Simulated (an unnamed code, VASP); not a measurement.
# Cross-check of GaN between VASP and the unnamed code, part 2 of 2

Wanted: the spread between two codes on one cell, functional and k mesh. The cell is generated by rule, not measured, and may not be a known phase. Of the first pair: The cell is taken from a series of runs on this material, whose earlier steps may have relaxed, scaled, displaced or heated it; both programs get it as it stands.

VASP 6.6.1 and the unnamed code.

So far: The starting structure; VASP: relaxation of cell and atoms, PBEsol, pair 1; the unnamed code: relaxation of cell and atoms, PBEsol, pair 1; Comparison.

### 5. The unnamed code: relaxation of cell and atoms, PBEsol, pair 2

Level of this step: the unnamed code beside VASP: Kohn-Sham DFT, plane waves, PBEsol (unnamed code).

The relaxed volume is the usual yardstick between codes: in a stiff, nearly cubic crystal its relative difference is about their pressure difference at one cell divided by the bulk modulus.

The cell is taken from a series of runs on this material, whose earlier steps may have relaxed, scaled, displaced or heated it; both programs get it as it stands.

input.yaml reads:

```yaml
crystal:
  lattice:
    - [2.9686156845, 0.0, 0.0]
    - [-1.4843078422, 2.5708965968, 0.0]
    - [0.0, 0.0, 5.0408334087]
  atoms:
    - { symbol: Ga, position: [0.0, 0.0, 0.0] }
    - { symbol: Ga, position: [0.0, 0.0, 0.5] }
    - { symbol: "N", position: [0.3333333333, 0.6666666667, 0.25] }
    - { symbol: "N", position: [0.6666666667, 0.3333333333, 0.75] }
kpoints:
  mp_grid: { grid: [9, 9, 6] }
hamiltonian:
  xc: pbesol
  pseudopotentials: { kind: paw, paw: { folder: soft_1 }, xc_functional: pbe }
scf:
  occupations: { method: gaussian, width: 0.02 }
output:
  forces: true
  stress: true
  eigenvalues: true
relax:
  adjacent_minimum: "off"
  f_tol: 0.005
  max_steps: 80
  cell: { stress_tol: 0.05 }
```

Launch:

```sh
> dft run input.yaml --threads 4 --pin off --max-ram 10240MiB --backend cpu --events-out ev --progress --plain --runs-dir out
```

Numbers of over 12 decimals in the logs are rounded to 6 here.

The log of the run:

```text
[...]
Crystal: 4 atoms, lattice volume = 38.472 Å³
Basis set: ecut = 420 eV, 737 PW (Γ), exchange–correlation on 40×40×72 points (8 copies of the dense FFT grid, shifted against one another)
Bands: 22, of which v1, the nominal top of the filled ones, is band 18 counted from 1 (17 counted from 0)
Symmetry: 24 space group operations
[...]
k-points: 48 of 486
[...]
--- Relaxed structure (3 steps of the walk, 3 accepted, 1 SCFs on fresh bases) ---
[...]
cell:  # Å, volume = 38.4828 Å³
    - [2.969029, -2.8871499372882072e-11, 0.0]
    - [-1.484515, 2.571255, 0.0]
    - [0.0, 0.0, 5.040892]
  atoms:
    - { symbol: Ga, position: [0, 0, 0] }
    - { symbol: Ga, position: [0, 0, 0.5] }
    - { symbol: N, position: [0.333333, 0.666667, 0.25] }
    - { symbol: N, position: [0.666667, 0.333333, 0.75] }
[key lines of the parts left out:]
SCF converged after 6 iterations
Free energy (F): -8243.434911 eV
Fermi energy:    13.401330 eV
P = ⅓ Tr σ = 0.0088 GPa (0.088 kbar)
```

The job ended after 2.4 s (4 threads of AMD EPYC 7R13 (Zen 3), shared host; peak memory 0.41 GiB).

### 6. VASP: relaxation of cell and atoms, PBEsol, pair 2

The same cell, functional, mesh and smearing now go to VASP, with its own data sets.

INCAR reads:

```
SYSTEM = GaN
PREC = Accurate
ENCUT = 600
EDIFF = 1E-07
NELM = 120
ISMEAR = 0
SIGMA = 0.02
LREAL = .FALSE.
ALGO = Normal
GGA = PS
NBANDS = 24
LORBIT = 11
LWAVE = .FALSE.
LCHARG = .FALSE.
ISIF = 3
IBRION = 2
NSW = 80
EDIFFG = -0.005
LASPH = .TRUE.
GGA_COMPAT = .FALSE.
NELMIN = 4
EFERMI = MIDGAP
KPAR = 2
```

POSCAR reads:

```
GaN
1.0
    2.9686160000      0.0000000000      0.0000000000
   -1.4843080000      2.5708970000      0.0000000000
    0.0000000000      0.0000000000      5.0408330000
Ga N
2 2
Direct
    0.0000000000      0.0000000000      0.0000000000
    0.0000000000      0.0000000000      0.5000000000
    0.3333333333      0.6666666667      0.2500000000
    0.6666666667      0.3333333333      0.7500000000
```

KPOINTS reads:

```
Automatic mesh
0
Gamma
9 9 6
0 0 0
```

Potentials, in the order of the species: Ga_d and N (PBE family, release 64).

Launch:

```sh
> mpirun -np 2 vasp_std
```

The log of the run:

```text
[banner, memory and clock lines left out]
running    2 mpi-ranks, on    1 nodes
[...]
[... a notice as in an earlier step ...]

 LDA part: xc-table for (Slater+PW92), standard interpolation
 POSCAR, INCAR and KPOINTS ok, starting setup
[...]
entering main loop
       N       E                     dE             d eps       ncg     rms          rms(c)
DAV:   1     0.248580218274E+03    0.24858E+03   -0.19873E+04  2728   0.313E+03
DAV:   2     0.651743780783E+00   -0.24793E+03   -0.23796E+03  2536   0.506E+02
DAV:   3    -0.262447845127E+02   -0.26897E+02   -0.26646E+02  2664   0.139E+02
DAV:   4    -0.270677346798E+02   -0.82295E+00   -0.82105E+00  2944   0.265E+01
[...]
DAV:  13    -0.239750293654E+02    0.11086E-05   -0.25819E-05  3248   0.343E-02    0.149E-02
DAV:  14    -0.239750285711E+02    0.79429E-06   -0.36680E-06  2856   0.179E-02    0.370E-03
DAV:  15    -0.239750286007E+02   -0.29628E-07   -0.23576E-07  2664   0.512E-03
   1 F= -.23975029E+02 E0= -.23975029E+02  d E =-.239750E+02
[...]
DAV:   6    -0.239750404617E+02    0.36564E-05   -0.35224E-06  3136   0.236E-02    0.114E-03
DAV:   7    -0.239750404245E+02    0.37156E-07   -0.72690E-08  1784   0.301E-03
   2 F= -.23975040E+02 E0= -.23975040E+02  d E =-.118238E-04
 trial-energy change:   -0.000012  1 .order   -0.000005   -0.000183    0.000173
 step:   0.5430(harm=  0.5132)  dis= 0.00000  next Energy=   -23.975079 (dE=-0.507E-04)
[...]
N       E                     dE             d eps       ncg     rms          rms(c)
DAV:   1    -0.239754380550E+02   -0.39759E-03   -0.54503E-03  2656   0.163E+00    0.117E-01
DAV:   2    -0.239751709897E+02    0.26707E-03   -0.60194E-04  3248   0.621E-01    0.580E-02
DAV:   3    -0.239750853253E+02    0.85664E-04   -0.17030E-04  3496   0.296E-01    0.115E-02
DAV:   4    -0.239750819722E+02    0.33531E-05   -0.16075E-05  2360   0.376E-02    0.804E-03
DAV:   5    -0.239750783181E+02    0.36541E-05   -0.43630E-06  3200   0.183E-02    0.280E-03
DAV:   6    -0.239750777036E+02    0.61447E-06   -0.70136E-07  2680   0.106E-02    0.520E-04
DAV:   7    -0.239750777153E+02   -0.11699E-07   -0.17843E-08  1416   0.150E-03
   3 F= -.23975078E+02 E0= -.23975078E+02  d E =-.491146E-04
[...]
reached required accuracy - stopping structural energy minimisation
```

OUTCAR, selected parts (step 6):

```text
  Total        0.0060830      0.0060830     -0.0098213      0.0000000      0.0000000      0.0000000
  in kB        0.2529801      0.2529802     -0.4084467      0.0000000      0.0000000      0.0000000
  external PRESSURE =       0.0325045 kB  Pullay stress =       0.0000000 kB

 POSITION                                       TOTAL-FORCE (eV/Angst)
 -----------------------------------------------------------------------------------
      0.00000      0.00000      5.04287         0.000000     -0.000000      0.000000
      0.00000      0.00000      2.52143         0.000000      0.000000      0.000000
     -0.00000      1.71478      1.26072         0.000000      0.000000     -0.000000
      1.48504      0.85739      3.78215        -0.000000     -0.000000      0.000000
 -----------------------------------------------------------------------------------
    total drift:                               -0.000000      0.000000      0.000000

  FREE ENERGIE OF THE ION-ELECTRON SYSTEM (eV)
  ---------------------------------------------------
  free  energy   TOTEN  =       -23.9750777153 eV

  energy  without entropy=      -23.9750777153  energy(sigma->0) =      -23.97507772

[... 2 parts as in an earlier step ...]

[... 2 further parts left out ...]
[key lines of the parts left out:]
E-fermi :   8.2142
```

### 7. Comparison

Compared:

```tsv
quantity	unnamed code	VASP	difference
volume (Å³)	38.48	38.53	-0.11 %
edge a after relaxation, in the typed setting (Å)	2.969	2.970	-0.04 %
edge c after relaxation, in the typed setting (Å)	5.041	5.043	-0.04 %
```

### 8. The unnamed code: relaxation of cell and atoms, PBEsol, pair 3

The relaxed volume is the usual yardstick between codes: in a stiff, nearly cubic crystal its relative difference is about their pressure difference at one cell divided by the bulk modulus. Its start cell is another than that of the pair before, and may be another structure of the material.

The two relaxations start from unlike cells of this crystal, so only their ends are compared.

input.yaml, the sections that differ from step 5:

```yaml
crystal:
  lattice:
    - [2.85332, 0.0, 0.0]
    - [-1.42666, 2.47105, 0.0]
    - [0.0, 0.0, 4.56531]
  atoms:
    - { symbol: Ga, position: [0.0, 0.0, 0.0] }
    - { symbol: Ga, position: [0.0, 0.0, 0.5] }
    - { symbol: "N", position: [0.333333, 0.666667, 0.25] }
    - { symbol: "N", position: [0.666667, 0.333333, 0.75] }
kpoints:
  mp_grid: { grid: [9, 9, 4] }
scf:
  occupations: { method: gaussian, width: 0.1 }
relax:
  adjacent_minimum: "off"
  f_tol: 0.05
  max_steps: 80
  cell: { stress_tol: 0.5 }
# hamiltonian, output: as in step 5
```

Launch:

```sh
> dft run input.yaml --threads 4 --pin off --max-ram 10240MiB --backend cpu --events-out ev --progress --plain --runs-dir out
```

The log of the run:

```text
[...]
--- Relaxed structure (6 steps of the walk, 6 accepted, 2 SCFs on fresh bases) ---
[...]
cell:  # Å, volume = 38.4717 Å³
    - [2.968616, 0, 0.0]
    - [-1.484308, 2.570897, 0.0]
    - [0.0, 0.0, 5.040833]
  atoms:
    - { symbol: Ga, position: [0, 0, 0.0] }
    - { symbol: Ga, position: [0, 0, 0.500000] }
    - { symbol: N, position: [0.333333, 0.666667, 0.250000] }
    - { symbol: N, position: [0.666667, 0.333333, 0.750000] }
[key lines of the parts left out:]
SCF converged after 8 iterations
Free energy (F): -8243.435223 eV
Fermi energy:    13.411469 eV
P = ⅓ Tr σ = 0.0623 GPa (0.623 kbar)
```

It took 3.6 s on 4 threads of AMD EPYC 7R13 (Zen 3), shared host; peak memory 0.4 GiB.

### 9. VASP: relaxation of cell and atoms, PBEsol, pair 3

Its own start cell and the same functional, mesh and smearing now go to VASP, with its own data sets.

Changes to INCAR since step 6:

```diff
@@ -6,3 +6,3 @@
 ISMEAR = 0
-SIGMA = 0.02
+SIGMA = 0.1
 LREAL = .FALSE.
```

POSCAR reads:

```
GaN
1.0
    2.9705907291     -0.0000000234      0.0000000000
   -1.4852959053      2.5726076408      0.0000000000
    0.0000000000      0.0000000000      5.0439033985
Ga N
2 2
Direct
    0.0000000000      0.0000000000      0.0000000000
    0.0000000000      0.0000000000      0.5000000000
    0.3333333333      0.6666666667      0.2500000000
    0.6666666667      0.3333333333      0.7500000000
```

KPOINTS reads:

```
Automatic mesh
0
Gamma
9 9 4
0 0 0
```

Launch:

```sh
> mpirun -np 2 vasp_std
```

The log of the run:

```text
[... set-up lines as in an earlier step ...]
 entering main loop
       N       E                     dE             d eps       ncg     rms          rms(c)
DAV:   1     0.260091812727E+03    0.26009E+03   -0.19685E+04  1976   0.313E+03
DAV:   2     0.371652618644E+01   -0.25638E+03   -0.24560E+03  1896   0.518E+02
DAV:   3    -0.261153358360E+02   -0.29832E+02   -0.29484E+02  2056   0.143E+02
DAV:   4    -0.270616973399E+02   -0.94636E+00   -0.94420E+00  2152   0.274E+01
[...]
DAV:  13    -0.239755065227E+02    0.17597E-05   -0.21247E-05  2472   0.324E-02    0.560E-03
DAV:  14    -0.239755067085E+02   -0.18585E-06   -0.16766E-06  2392   0.903E-03    0.163E-03
DAV:  15    -0.239755067276E+02   -0.19092E-07   -0.74053E-08  1304   0.305E-03
   1 F= -.23975507E+02 E0= -.23975507E+02  d E =-.239755E+02
[...]
N       E                     dE             d eps       ncg     rms          rms(c)
DAV:   1    -0.239758434406E+02   -0.33673E-03   -0.51510E-03  2032   0.157E+00    0.114E-01
[...]
DAV:   6    -0.239755097778E+02    0.49374E-06   -0.62192E-07  1880   0.107E-02    0.576E-04
DAV:   7    -0.239755097833E+02   -0.54924E-08   -0.22777E-08  1040   0.178E-03
   2 F= -.23975510E+02 E0= -.23975510E+02  d E =-.305569E-05
 trial-energy change:   -0.000003  1 .order    0.000000   -0.000038    0.000039
 step:   0.5601(harm=  0.4970)  dis= 0.00000  next Energy=   -23.975518 (dE=-0.113E-04)
[...]
N       E                     dE             d eps       ncg     rms          rms(c)
DAV:   1    -0.239755826243E+02   -0.72846E-04   -0.99686E-04  2032   0.691E-01    0.501E-02
DAV:   2    -0.239755348470E+02    0.47777E-04   -0.11471E-04  2416   0.261E-01    0.250E-02
DAV:   3    -0.239755189883E+02    0.15859E-04   -0.30610E-05  2616   0.126E-01    0.499E-03
DAV:   4    -0.239755185549E+02    0.43337E-06   -0.38317E-06  1792   0.175E-02    0.350E-03
DAV:   5    -0.239755178872E+02    0.66770E-06   -0.76151E-07  2320   0.773E-03    0.113E-03
DAV:   6    -0.239755177480E+02    0.13924E-06   -0.11052E-07  1000   0.479E-03    0.146E-04
DAV:   7    -0.239755177437E+02    0.42719E-08   -0.16417E-08   952   0.130E-03
   3 F= -.23975518E+02 E0= -.23975518E+02  d E =-.110161E-04
[...]
reached required accuracy - stopping structural energy minimisation
```

From OUTCAR (step 9):

```text
  Total       -0.0012338     -0.0012338      0.0020171      0.0000000      0.0000000     -0.0000000
  in kB       -0.0513156     -0.0513156      0.0838947      0.0000000      0.0000000     -0.0000000
  external PRESSURE =      -0.0062455 kB  Pullay stress =       0.0000000 kB

 POSITION                                       TOTAL-FORCE (eV/Angst)
 -----------------------------------------------------------------------------------
      0.00000      0.00000      0.00000        -0.000000      0.000000      0.000000
     -0.00000      0.00000      2.52119        -0.000000      0.000000      0.000000
     -0.00000      1.71479      1.26060        -0.000000     -0.000000      0.000000
      1.48505      0.85739      3.78179         0.000000      0.000000     -0.000000
 -----------------------------------------------------------------------------------
    total drift:                               -0.000000      0.000000      0.000000

  FREE ENERGIE OF THE ION-ELECTRON SYSTEM (eV)
  ---------------------------------------------------
  free  energy   TOTEN  =       -23.9755177437 eV

  energy  without entropy=      -23.9755177437  energy(sigma->0) =      -23.97551774

[... 1 part as in an earlier step ...]

[... 3 further parts left out ...]
[key lines of the parts left out:]
E-fermi :   8.2153
```

### 10. Side by side

Compared:

```tsv
quantity	unnamed code	VASP	difference
volume (Å³)	38.47	38.52	-0.13 %
edge a after relaxation, in the typed setting (Å)	2.969	2.970	-0.05 %
edge c after relaxation, in the typed setting (Å)	5.041	5.042	-0.03 %
```

### 11. Summary of results

| Item | Value |
| --- | --- |
| difference in volume (relaxation of cell and atoms, PBEsol, pair 1) | -0.11 % |
| difference in volume (relaxation of cell and atoms, PBEsol, pair 2) | -0.11 % |
| difference in volume (relaxation of cell and atoms, PBEsol, pair 3) | -0.13 % |

The difference in volume is -0.13 % (relaxation of cell and atoms, PBEsol, pair 3), within the 1.2 % picked in this series as the mark of a large difference, as far as the stopping tolerances let one tell. 1 further pair of this series is not shown here. How closely two codes agree says nothing of how well the functional describes the real material.

[Lines on the potential files, build, host, timing and source positions are cut from VASP's logs without a mark.]

[Logs are printed without paths, hosts, clocks, repeated set-up lines and the standing remarks that a program may print on its own settings, such as how far it seeks lower states.]

[Hosts, paths, dates, database ids (printed as entryN), source tags and the programs' standing remarks are cut or masked in the printed files.]

[VASP runs that did not converge can be left out without a line of their own.]
